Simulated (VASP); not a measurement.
Computed with r2SCAN meta-GGA, VASP's PBE PAW potentials (set 64) (plane waves; VASP).

VASP ran on this input.

**INCAR**
```
SYSTEM = FeGe
PREC = Accurate; ENCUT = 400; LREAL = .FALSE.
LASPH = .TRUE.
EDIFF = 1E-6; NELM = 100; ALGO = Normal
LMAXMIX = 4; LMIXTAU = .TRUE.
ISMEAR = 1; SIGMA = 0.1
METAGGA = R2SCAN
MAGMOM = 2.2 2.2 2.2 2.2 -0.1 -0.1 -0.1 -0.1
ISPIN = 2
IBRION = 2; NSW = 60; ISIF = 3
EDIFFG = -0.02
LWAVE = .FALSE.; LCHARG = .FALSE.; LORBIT = 10
```

**POSCAR**
```
FeGe
1
    4.7105141053     0.0000000000    -0.0000000000
    0.0000000000     4.7105141053     0.0000000000
   -0.0000000000     0.0000000000     4.7105141053
Fe Ge
4 4
Direct
  0.8651096673   0.6348903327   0.3651096673
  0.3651096673   0.8651096673   0.6348903327
  0.1348903327   0.1348903327   0.1348903327
  0.6348903327   0.3651096673   0.8651096673
  0.1551360847   0.3448639153   0.6551360847
  0.6551360847   0.1551360847   0.3448639153
  0.8448639153   0.8448639153   0.8448639153
  0.3448639153   0.6551360847   0.1551360847
```

### KPOINTS
```
K-points
0
G
6 6 6
0 0 0
```

POTCAR, in this order: Fe Ge_d (PBE.64 set). Program: vasp_std.

Output of the run:

### OSZICAR
```
       N       E                     dE             d eps       ncg     rms          rms(c)
DAV:   1     0.891968860336E+03    0.89197E+03   -0.31515E+04  6360   0.373E+03
DAV:   2     0.761490164801E+02   -0.81582E+03   -0.77588E+03  5376   0.949E+02
DAV:   3    -0.111457932445E+03   -0.18761E+03   -0.17775E+03  5384   0.264E+02
DAV:   4    -0.126638448876E+03   -0.15181E+02   -0.14876E+02  6568   0.846E+01
DAV:   5    -0.127028887381E+03   -0.39044E+00   -0.38955E+00  6200   0.155E+01    0.276E+01
DAV:   6    -0.125102904597E+03    0.19260E+01   -0.12375E+02  6512   0.974E+01    0.376E+01
DAV:   7    -0.111589420410E+03    0.13513E+02   -0.39538E+01  6056   0.627E+01    0.675E+00
DAV:   8    -0.111992782477E+03   -0.40336E+00   -0.48058E+00  6768   0.983E+00    0.395E+00
DAV:   9    -0.111989246505E+03    0.35360E-02   -0.33939E-01  6240   0.512E+00    0.184E+00
DAV:  10    -0.112037848729E+03   -0.48602E-01   -0.10476E-01  6568   0.244E+00    0.150E+00
DAV:  11    -0.112057475944E+03   -0.19627E-01   -0.17864E-02  6552   0.896E-01    0.151E+00
DAV:  12    -0.112077923374E+03   -0.20447E-01   -0.26507E-02  7464   0.134E+00    0.786E-01
DAV:  13    -0.112078851666E+03   -0.92829E-03   -0.94265E-03  6808   0.588E-01    0.434E-01
DAV:  14    -0.112082251449E+03   -0.33998E-02   -0.56312E-03  6784   0.492E-01    0.226E-01
DAV:  15    -0.112083041928E+03   -0.79048E-03   -0.16530E-03  6160   0.222E-01    0.711E-02
DAV:  16    -0.112083223976E+03   -0.18205E-03   -0.31839E-04  5936   0.101E-01    0.689E-02
DAV:  17    -0.112083228270E+03   -0.42931E-05   -0.12592E-04  6544   0.107E-01    0.433E-02
DAV:  18    -0.112083239198E+03   -0.10928E-04   -0.23450E-05  5672   0.362E-02    0.312E-02
DAV:  19    -0.112083246064E+03   -0.68662E-05   -0.75397E-06  5432   0.210E-02    0.107E-02
DAV:  20    -0.112083248738E+03   -0.26737E-05   -0.27352E-06  4088   0.126E-02    0.172E-03
DAV:  21    -0.112083249129E+03   -0.39138E-06   -0.91015E-07  2920   0.560E-03
   1 F= -.11208325E+03 E0= -.11208250E+03  d E =-.112083E+03  mag=     7.8612
       N       E                     dE             d eps       ncg     rms          rms(c)
DAV:   1    -0.112087949179E+03   -0.47004E-02   -0.17121E-01  6808   0.386E+00    0.553E-01
DAV:   2    -0.112085516734E+03    0.24324E-02   -0.22518E-02  6232   0.178E+00    0.404E-01
DAV:   3    -0.112084208284E+03    0.13085E-02   -0.42185E-03  6464   0.828E-01    0.216E-01
DAV:   4    -0.112083716135E+03    0.49215E-03   -0.84169E-04  7120   0.233E-01    0.792E-02
DAV:   5    -0.112083652461E+03    0.63674E-04   -0.17349E-04  6376   0.117E-01    0.300E-02
DAV:   6    -0.112083631789E+03    0.20673E-04   -0.36384E-05  6096   0.687E-02    0.139E-02
DAV:   7    -0.112083627286E+03    0.45021E-05   -0.24193E-06  4136   0.156E-02    0.524E-03
DAV:   8    -0.112083625152E+03    0.21345E-05   -0.55708E-07  2760   0.615E-03    0.218E-03
DAV:   9    -0.112083623926E+03    0.12254E-05   -0.14327E-07  2736   0.273E-03    0.593E-04
DAV:  10    -0.112083623526E+03    0.40056E-06   -0.41517E-08  2736   0.164E-03
   2 F= -.11208362E+03 E0= -.11208292E+03  d E =-.374397E-03  mag=     7.8481
```

### OUTCAR
```
------------------------ aborting loop because EDIFF is reached ----------------------------------------
  FORCE on cell =-STRESS in cart. coord.  units (eV):
  Direction    XX          YY          ZZ          XY          YZ          ZX
  --------------------------------------------------------------------------------------
  Total        0.1216578      0.1216578      0.1216578     -0.0000000      0.0000000      0.0000000
  in kB        1.8695134      1.8695134      1.8695134     -0.0000000      0.0000000      0.0000000
  external PRESSURE =       1.8695134 kB  Pullay stress =       0.0000000 kB
  volume of cell :      104.26
      direct lattice vectors                 reciprocal lattice vectors
     4.706600481  0.000000000  0.000000000     0.212467577  0.000000000  0.000000000
    -0.000000000  4.706600481  0.000000000    -0.000000000  0.212467577  0.000000000
     0.000000000 -0.000000000  4.706600481    -0.000000000 -0.000000000  0.212467577
 POSITION                                       TOTAL-FORCE (eV/Angst)
 -----------------------------------------------------------------------------------
      4.07250      2.98740      1.71920         0.005974     -0.005974      0.005974
      1.71920      4.07250      2.98740         0.005974      0.005974     -0.005974
      0.63410      0.63410      0.63410        -0.005974     -0.005974     -0.005974
      2.98740      1.71920      4.07250        -0.005974      0.005974      0.005974
      0.73126      1.62205      3.08456         0.009620     -0.009620      0.009620
      3.08456      0.73126      1.62205         0.009620      0.009620     -0.009620
      3.97535      3.97535      3.97535        -0.009620     -0.009620     -0.009620
      1.62205      3.08456      0.73126        -0.009620      0.009620      0.009620
 -----------------------------------------------------------------------------------
    total drift:                               -0.000002     -0.000001     -0.000000
  FREE ENERGIE OF THE ION-ELECTRON SYSTEM (eV)
  ---------------------------------------------------
  free  energy   TOTEN  =      -112.0836235259 eV

  energy  without entropy=     -112.0815009057  energy(sigma->0) =     -112.08291599

 total charge

# of ion       s       p       d       tot
------------------------------------------
    1        0.381   0.514   6.356   7.250
    2        0.381   0.514   6.356   7.250
    3        0.381   0.514   6.356   7.250
    4        0.381   0.514   6.356   7.250
    5        1.116   1.261  10.105  12.482
    6        1.116   1.261  10.105  12.482
    7        1.116   1.261  10.105  12.482
    8        1.116   1.261  10.105  12.482
--------------------------------------------------
tot          5.985   7.099  65.845  78.930

 magnetization (x)

# of ion       s       p       d       tot
------------------------------------------
    1        0.008  -0.013   2.205   2.200
    2        0.008  -0.013   2.205   2.200
    3        0.008  -0.013   2.205   2.200
    4        0.008  -0.013   2.205   2.200
    5        0.002  -0.121  -0.016  -0.134
    6        0.002  -0.121  -0.016  -0.134
    7        0.002  -0.121  -0.016  -0.134
    8        0.002  -0.121  -0.016  -0.134
--------------------------------------------------
tot          0.040  -0.533   8.757   8.263

 reached required accuracy - stopping structural energy minimisation
```
(Selected blocks of OUTCAR.)

CONTCAR:
```
FeGe
   1.00000000000000
     4.7066004810562676    0.0000000000000000    0.0000000000000000
    -0.0000000000000000    4.7066004810562676    0.0000000000000000
     0.0000000000000000   -0.0000000000000000    4.7066004810562676
  Fe              Ge
     4     4
Direct
     0.8652744712978321    0.6347255287021679    0.3652744712978321
     0.3652744712978321    0.8652744712978321    0.6347255287021679
     0.1347255287021679    0.1347255287021679    0.1347255287021679
     0.6347255287021679    0.3652744712978321    0.8652744712978321
     0.1553680181221448    0.3446319818778552    0.6553680181221448
     0.6553680181221448    0.1553680181221448    0.3446319818778552
     0.8446319818778552    0.8446319818778552    0.8446319818778552
     0.3446319818778552    0.6553680181221448    0.1553680181221448
```

OUTCAR:
```
 val. band max:        8.1903442892   @ k =   0.3333   0.0000   0.0000

 cond. band min:       8.2076902894   @ k =   0.5000   0.5000   0.5000


 Fermi energy:         8.2038045482

 spin component 1

 k-point     1 :       0.0000    0.0000    0.0000
  band No.  band energies     occupation
      1     -17.4040      1.00000
      2     -17.4040      1.00000
      3     -17.4040      1.00000
      4     -17.3671      1.00000
      5     -17.3671      1.00000
      6     -17.3671      1.00000
      7     -17.3507      1.00000
      8     -17.3507      1.00000
      9     -17.3507      1.00000
     10     -17.3327      1.00000
     11     -17.3282      1.00000
     12     -17.3282      1.00000
     13     -17.3031      1.00000
     14     -17.3031      1.00000
     15     -17.3031      1.00000
     16     -17.2852      1.00000
     17     -17.2852      1.00000
     18     -17.2776      1.00000
     19     -17.2776      1.00000
     20     -17.2776      1.00000
     21      -5.8365      1.00000
     22      -0.8671      1.00000
     23      -0.8671      1.00000
     24      -0.8671      1.00000
     25       2.6026      1.00000
     26       2.6026      1.00000
     27       2.6026      1.00000
     28       3.8565      1.00000
     29       3.8565      1.00000
     30       3.8565      1.00000
     31       4.2167      1.00000
     32       4.2853      1.00000
     33       4.2853      1.00000
     34       4.4207      1.00000
     35       4.4207      1.00000
     36       4.4207      1.00000
     37       5.1194      1.00000
     38       5.1194      1.00000
     39       5.1194      1.00000
     40       5.8598      1.00000
     41       5.8598      1.00000
     42       6.0703      1.00000
     43       6.0703      1.00000
     44       6.0703      1.00000
     45       6.4776      1.00000
     46       6.4776      1.00000
     47       6.4776      1.00000
     48       9.2491     -0.00000
     49       9.2491     -0.00000
...
```

The compound is FeGe in the B20 structure. This run relaxes it. Symmetry was kept, so distortions that lower it aren't found. The start is the result of an earlier pass.
